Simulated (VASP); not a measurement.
A convergence study with VASP on Sn (diamond): one setting is varied, all else stays as given below, so the limit is that of these other settings. ε∞ is the independent-particle value, from transitions between bands only. PBE gives grey tin no gap, so the size of ε∞ hangs on the k-mesh and smearing and isn't a converged dielectric constant; the study tests only the number of bands at a fixed mesh.

```yaml
crystal:
  lattice:
    - [0.00000, 3.24450, 3.24450]
    - [3.24450, 0.00000, 3.24450]
    - [3.24450, 3.24450, 0.00000]
  atoms:
    - { symbol: Sn, position: [0.00000, 0.00000, 0.00000] }
    - { symbol: Sn, position: [0.25000, 0.25000, 0.25000] }
```

Calculation: PBE GGA, VASP's PBE PAW potentials (set 64) (plane waves; VASP). The tightest run used: 550 eV cut-off, 6×6×6 Γ-centred mesh, Gaussian smearing of 0.050 eV, potentials Sn_d.

**Question.** The settings run are NBANDS = 15; NBANDS = 16; NBANDS = 18; NBANDS = 22; NBANDS = 30; NBANDS = 46; NBANDS = 78; NBANDS = 142. From which on does the mean ε∞ stay within 0.3  of the tightest run?

**Answer.** From NBANDS = 18 on: it is off by 0.24 there and by no more than 0.3 in any finer run, while NBANDS = 16 is off by 1.30.
```csv
setting,mean ε∞,bands,difference judged ()
NBANDS = 15,54.01,15,3.18
NBANDS = 16,55.88,16,1.30
NBANDS = 18,56.95,18,0.24
NBANDS = 22,57.13,22,0.06
NBANDS = 30,57.18,30,0.01
NBANDS = 46,57.22,46,0.03
NBANDS = 78,57.24,78,0.06
NBANDS = 142,57.19,142,0.00
```

VASP warned of too few bands at NBANDS = 15.

The compound is Sn in the diamond structure, grey tin, stable below 13 °C. The cell was not relaxed at this level.
